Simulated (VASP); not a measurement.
All values below come from LDA (Ceperley-Alder, Perdew-Zunger), VASP's LDA PAW potentials (set 64) (plane waves; VASP).

A VASP calculation is set up with these files.

### POSCAR
```
TiSe2
1
    1.7407766007    -3.0151135829     0.0000000000
    1.7407766007     3.0151135829     0.0000000000
    0.0000000000     0.0000000000     5.8402862117
Ti Se
1 2
Direct
  0.0000000000   0.0000000000   0.0000000000
  0.3333330000   0.6666670000   0.2653680438
  0.6666670000   0.3333330000   0.7346319562
```

KPOINTS:
```
K-points
0
G
 10 10 6
0 0 0
```

### INCAR
```
SYSTEM = TiSe2
PREC = Accurate
ENCUT = 520
EDIFF = 1E-7
NELM = 100
ALGO = Normal
LREAL = .FALSE.
LASPH = .TRUE.
ISMEAR = 1
SIGMA = 0.1
LMAXMIX = 4
LWAVE = .FALSE.
LCHARG = .FALSE.
ISIF = 4
IBRION = 2
NSW = 30
EDIFFG = -0.01
```

POTCAR, in this order: Ti_sv Se (LDA.64 set). Program: vasp_std.

**Question.** What does the run give for the energy per atom (σ→0), band gap (on the k-mesh)?

**Answer.** 
```yaml
energy per atom (σ→0): -6.778 eV/atom
band gap (on the k-mesh): none (metal, semimetal or under 0.01 eV)
```

File OSZICAR:
```
...
DAV:   2    -0.203362749027E+02    0.10610E-02   -0.38689E-02  2584   0.143E+00    0.348E-01
DAV:   3    -0.203345934360E+02    0.16815E-02   -0.16831E-02  3088   0.933E-01    0.145E-01
DAV:   4    -0.203341021152E+02    0.49132E-03   -0.19918E-03  2888   0.307E-01    0.320E-02
DAV:   5    -0.203340923238E+02    0.97914E-05   -0.94824E-05  2432   0.823E-02    0.107E-02
DAV:   6    -0.203340912884E+02    0.10354E-05   -0.62827E-06  3160   0.197E-02    0.372E-03
DAV:   7    -0.203340910199E+02    0.26846E-06   -0.79794E-07  2688   0.790E-03    0.116E-03
DAV:   8    -0.203340910083E+02    0.11676E-07   -0.74468E-08  1304   0.251E-03
   5 F= -.20334091E+02 E0= -.20334111E+02  d E =-.155420E-02
```

The compound is TiSe2 in the 1T layered structure. This cell is one point of a volume scan, at 1.03 of the reference volume. Symmetry was kept, so distortions that lower it aren't found.
